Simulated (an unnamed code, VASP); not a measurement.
# Te2Pt in two plane-wave programs, part 2 of 2

Aim: how closely do two programs agree when they are given the same cell, functional and k mesh? The cell is taken from a series of runs on this material, whose earlier steps may have relaxed, scaled, displaced or heated it; both programs get it as it stands.

VASP 6.6.1 and the unnamed code.

So far: Set-up; VASP: zone-centre phonons, PBE.

**3. The unnamed code: zone-centre phonons, PBE**

Level of this step: the unnamed code beside VASP: Kohn-Sham DFT, plane waves, PBE (unnamed code).

The unnamed code runs on its PAW soft_1 files.

The same cell, functional, mesh and smearing now go to the unnamed code, which takes its cutoff from its data sets.

The input, input.yaml:

```yaml
crystal:
  lattice:
    - [3.9426131456, 0.0, 0.0]
    - [-1.9713065728, 3.3805971697, 0.0]
    - [0.0, 0.0, 31.0]
  atoms:
    - { symbol: Pt, position: [0.3320150103, 0.6640300205, 0.3225806452] }
    - { symbol: Te, position: [0.6673258282, 0.3346516564, 0.3721352845] }
    - { symbol: Te, position: [0.6673258282, 0.3346516564, 0.2730260058] }
  periodic: [true, true, false]
kpoints:
  mp_grid: { grid: [12, 12, 1] }
hamiltonian:
  xc: pbe
  pseudopotentials: { kind: paw, paw: { folder: soft_1 } }
scf:
  occupations: { method: methfessel_paxton, width: 0.2 }
output:
  eigenvalues: true
phonons:
  method: dfpt
```

Launch:

```
dft run input.yaml --threads 4 --pin off --max-ram 16384MiB --backend cpu --events-out ev --progress --plain --runs-dir out
```

Numbers of over 12 decimals in the logs are rounded to 6 here.

What it wrote:

```text
Warning: crystal.symmetry: narrowed to the stabiliser of the run's FFT grids — unitary ops 4 → 2. A phonons.method: dfpt run fills in the rows of the dynamical matrix that it does not solve by its symmetry operations, which is exact only for operations that map its FFT grids onto themselves: filled in by any other, the frequencies could depend on the order in which like atoms are typed, or, by more than the grids' own error, on where the crystal sits among the grids' points. Excluded: 2 operations. The run can therefore solve more perturbations, solve them on more k-points, or both, and cost more. [rest of the remark cut]
Engine: dft, aarch64-unknown-linux-gnu
Pseudopotentials: kind: paw
Pseudopotential: Pt, paw, valence charge 18, recommended cutoff 420 eV (normal), soft_1/Pt.paw
Pseudopotential: Te, paw, valence charge 16, recommended cutoff 420 eV (normal), soft_1/Te.paw
Functional definition: PBE
  parameter kappa = 0.804
  parameter beta = 0.066725
  exchange = pbe_x(kappa = kappa, mu = beta*pi^2/3)
  correlation = pbe_c(beta = beta)
Crystal: 3 atoms, lattice volume = 413.180 Å³
Basis set: ecut = 420 eV, 8175 PW (Γ), exchange–correlation on 54×54×432 points (8 copies of the dense FFT grid, shifted against one another)
Bands: 30, of which v1, the nominal top of the filled ones, is band 25 counted from 1 (24 counted from 0)
Symmetry: 4 space group operations
k-points: 43 of 144 (irreducible under 2 space group operations, time reversal used)
Non-local potential: Pt, projectors of the file, l = 0: 3, l = 1: 2, l = 2: 2, l = 3: 1
Non-local potential: Te, projectors of the file, l = 0: 2, l = 1: 2, l = 2: 2, l = 3: 1
PAW form: soft (Blöchl's): semilocal exchange-correlation on the pseudo side does not see the compensation charge
PAW one-centre angular grid: Pt, 590 points (default); XC on 64 Gauss nodes
PAW one-centre angular grid: Te, 590 points (default); XC on 64 Gauss nodes
Initial density: superposition of atomic densities (neutral atoms: chi_scale 0, normalization atom)
Initial wavefunctions: pseudopotential atomic-orbital guess
Functional: x = pbe(κ = 0.804, μ = 0.219515), c = pbe(β = 0.066725)
iter 1 solved again at ethr=2.51e-3 eV; its pass at ethr=3.10e-3 eV (dr2=1.26e0 eV) is discarded
SCF iter   1: F=—  HF=-26485.297087 eV  |F-HF|=—  |Δ(HF+E_count)|=         —  Δρ=1.92e-2  dr2=1.27e0  ethr=2.51e-3  ⟨swp⟩=1.6  Hψ=10547  notcnv=0
preconditioner: auto → LDOS  [metal: Δε(μ)=0.027 eV  Ē_g=7.997 eV  σ=0.200 eV  W_gap=0.11  n_scr=48 (ndim 8)  ℏωp=8.6 eV  f_vac=0.766  D(μ)=2.52/eV (n_scr^D=10)  β→1.0]
SCF iter   2: F=—  HF=-26485.073836 eV  |F-HF|=—  |Δ(HF+E_count)|=   2.23e-1  S|Δr|=    0.00e0  Δρ=7.46e-3  dr2=2.29e-1  ethr=2.51e-3  ⟨swp⟩=3.9  Hψ=3302  notcnv=0
SCF iter   3: F=—  HF=-26485.011633 eV  |F-HF|=—  |Δ(HF+E_count)|=   6.22e-2  S|Δr|=    0.00e0  Δρ=2.30e-3  dr2=3.03e-2  ethr=4.57e-4  ⟨swp⟩=3.0  Hψ=3342  notcnv=0  defer=2
SCF iter   4: F=—  HF=-26485.004302 eV  |F-HF|=—  |Δ(HF+E_count)|=   7.33e-3  S|Δr|=    0.00e0  Δρ=5.64e-4  dr2=1.54e-3  ethr=6.06e-5  ⟨swp⟩=3.1  Hψ=2718  notcnv=0  defer=2
SCF iter   5: F=—  HF=-26485.004191 eV  |F-HF|=—  |Δ(HF+E_count)|=   1.11e-4  S|Δr|=    0.00e0  Δρ=1.32e-4  dr2=1.50e-4  ethr=3.09e-6  ⟨swp⟩=3.2  Hψ=2786  notcnv=0  defer=2
SCF iter   6: F=—  HF=-26485.004274 eV  |F-HF|=—  |Δ(HF+E_count)|=   8.27e-5  S|Δr|=    0.00e0  Δρ=3.04e-5  dr2=9.09e-6  ethr=2.99e-7  ⟨swp⟩=3.0  Hψ=2185  notcnv=0  defer=2
SCF iter   7: F=—  HF=-26485.004262 eV  |F-HF|=—  |Δ(HF+E_count)|=   1.16e-5  S|Δr|=    0.00e0  Δρ=1.25e-5  dr2=2.48e-6  ethr=1.82e-8  ⟨swp⟩=3.4  Hψ=3011  notcnv=0  defer=2
SCF iter   8: F=—  HF=-26485.004370 eV  |F-HF|=—  |Δ(HF+E_count)|=   1.08e-4  S|Δr|=    0.00e0  Δρ=4.38e-6  dr2=2.04e-7  ethr=4.96e-9  ⟨swp⟩=3.8  Hψ=2799  notcnv=0  defer=2
SCF iter   9: F=—  HF=-26485.004370 eV  |F-HF|=—  |Δ(HF+E_count)|=   1.65e-7  S|Δr|=    0.00e0  Δρ=9.65e-7  dr2=4.29e-9  ethr=4.09e-10  ⟨swp⟩=3.5  Hψ=2690  notcnv=0  defer=2
SCF iter  10: F=—  HF=-26485.004370 eV  |F-HF|=—  |Δ(HF+E_count)|=   2.35e-8  S|Δr|=    0.00e0  Δρ=2.79e-7  dr2=3.63e-10  ethr=8.59e-12  ⟨swp⟩=3.1  Hψ=2760  notcnv=0  defer=2
SCF iter  11: F=—  HF=-26485.004370 eV  |F-HF|=—  |Δ(HF+E_count)|=   2.54e-9  S|Δr|=    0.00e0  Δρ=7.36e-8  dr2=2.21e-11  ethr=1.00e-12  ⟨swp⟩=3.1  Hψ=2694  notcnv=0  defer=2
SCF iter  12: F=-26485.004370 eV  HF=-26485.004370 eV  |F-HF|=2.18e-11  |Δ(HF+E_count)|=  7.79e-10  S|Δr|=    0.00e0  Δρ=2.07e-8  dr2=1.71e-12  ethr=1.00e-12  ⟨swp⟩=15.4  Hψ=9638  notcnv=0
SCF 1 converged in 12 iterations: F = -26485.004370 eV  dr2 = 1.71e-12
  greatest PAW one-centre occupation: 1.000 electrons in one spin orbital (limit 2), on the Pt atom at site 0 (counted from 0), in its partial waves of l = 0
DFPT response loops at Γ: preconditioner auto → none (partly filled bands, converged f_vac=0.768); β = 0.50; Broyden in place of MSR1
SCF converged after 12 iterations
Stability not checked: this state was not tested for a lower state beside it, because cold or Methfessel-Paxton smearing, or corrected tetrahedra, fill the levels in a way that the test cannot read (fill_not_monotonic; see scf.lower_state_search)
Free energy (F): -26485.004370 eV
Harris-Foulkes:  -26485.004370 eV  (|F-HF|=2.18e-11)
Internal energy: -26484.999244 eV  (E = F + TS)
E sigma→0 (E₀):  -26485.003089 eV
Entropy (-TS):   -0.005126 eV (-1.709 meV/atom)
Fermi energy:    -4.046027 eV
Step filling:    the computed levels leave a gap of 0.0460 eV = 0.2 smearing widths at the electron count; against every level under it full and every level over it empty, smearing changes F+E_penalty+E_count by -0.424 meV and its σ→0 estimate by +0.858 meV
--- Per-component energies (eV) ---
  E_band       = -1585.088592
  E_kinetic    = 940.584286
  E_local      = -110918.310671  (includes V_loc(G=0)·N_el)
  E_nonlocal   = 333.809042
  E_hartree    = 54819.550344
  E_xc         = -476.526394
  E_vxc        = -474.087557  (∫ρ·V_xc dr)
  E_paw        = -18824.547382  (= ΣΔE_a)
  E_vpaw       = -1106.185614  (= ΣTr[D̂ρ^β])
  E_aug_tail   = 0.001270  (compensation charges beyond the density's cutoff)
  E_ewald      = 47640.440260
  E_smearing   = -0.005126  (= −TS)
  E_closure    = -0.000000  (closes the sum)
  Σ components = -26485.004370   (vs F -26485.004370, Δ=0.00e0)
--- Band table (eV; the first three rows and the last of 43) ---
  k-point 0: bands = [... 21 lower, -6.7310, -5.2510, -3.3201, -3.2292, -3.2289, -3.2285, -1.6593 (-1.6593°), -0.5032, ... 1 higher]
  k-point 1: bands = [... 21 lower, -6.7873, -5.1700, -3.7181, -3.5708, -3.5122, -3.1951, -1.2009 (-1.2010°), -0.4021, ... 1 higher]
  k-point 2: bands = [... 21 lower, -6.9638, -5.1144, -4.4973, -4.0948, -3.9869, -3.1110, -0.6564 (-0.6565°), -0.1711, ... 1 higher]
  k-point 42: bands = [... 21 lower, -7.5155, -6.8419, -6.6150, -5.4147, -3.9386, -2.8382, -0.8528, 0.6552, ... 1 higher]
  ° read free of the cell's end (the report's vacuum.weakly_bound_levels)
--- Phonons (Γ-DFPT): 9 representative perturbations + reference, on 43 of 144 k-points (Σ response iterations 43) ---
  ASR residual: 9.471e-5 → 0.000e0 eV/Å²; symmetrization residual: 9.910e-5 eV/Å²
  The last average, over the group as it would stand without the narrowing to the FFT grids, took up to 2.923e-5 eV/Å² of the zone centre's force constants
  ASR residual per site (eV/Å²): 9.47e-5 6.71e-5 1.82e-5
  Γ frequencies (cm⁻¹): 0.00 0.00 0.00 87.72 88.06 111.95 112.25 115.42 154.38
  non-analytic LO–TO correction: not included (Born effective charges unavailable; polar crystals: no LO–TO splitting at Γ)
```

It took 3.3 min on 4 threads of Arm Neoverse V1, shared host; peak memory 2 GiB.

**4. Differences**

Known differences besides the potentials themselves: the unnamed code cuts the interaction across the vacuum, VASP repeats the sheet without a dipole correction; the data sets hold 50 valence electrons in the unnamed code (on its PAW soft_1 files) and 22 in VASP; the cutoff is 420 eV in the unnamed code and 500 eV in VASP. Total energies have different zeros and are not compared.

Both answers:

```
             quantity  unnamed  VASP  difference
optical mode 1 (cm⁻¹)    87.7   87.6     +0.17 %
optical mode 2 (cm⁻¹)    88.1   87.9     +0.18 %
optical mode 3 (cm⁻¹)   112.0  112.2     -0.23 %
optical mode 4 (cm⁻¹)   112.2  112.5     -0.19 %
optical mode 5 (cm⁻¹)   115.4  115.0     +0.36 %
optical mode 6 (cm⁻¹)   154.4  155.1     -0.49 %
```

Modes are paired by rising frequency, not by their patterns, so a pair may set unlike modes beside each other; they are those without the splitting of longitudinal modes. Where the cell holds vacuum, a pressure given here is an average over it and none of the material.

**5. Outcome**

```
r.m.s. difference of the optical zone-centre modes, each program's sorted by frequency (zone-centre phonons, PBE) : 0.39 cm⁻¹
```

What this shows: The r.m.s. difference of the optical zone-centre modes, each program's sorted by frequency is 0.39 cm⁻¹ (zone-centre phonons, PBE). The data sets hold unlike numbers of valence electrons (50 in the unnamed code and 22 in VASP), so part of the differences may come from the potentials. Such differences can come from data sets, numerical settings and the points named under the comparisons, not from the functional's error against experiment.

[Lines on the potential files, build, host, timing and source positions are cut from VASP's logs without a mark.]

[Logs are printed without paths, hosts, clocks, repeated set-up lines and the standing remarks that a program may print on its own settings, such as how far it seeks lower states.]

[Hosts, paths, dates, database ids (printed as entryN), source tags and the programs' standing remarks are cut or masked in the printed files.]

[VASP runs that did not converge can be left out without a line of their own.]
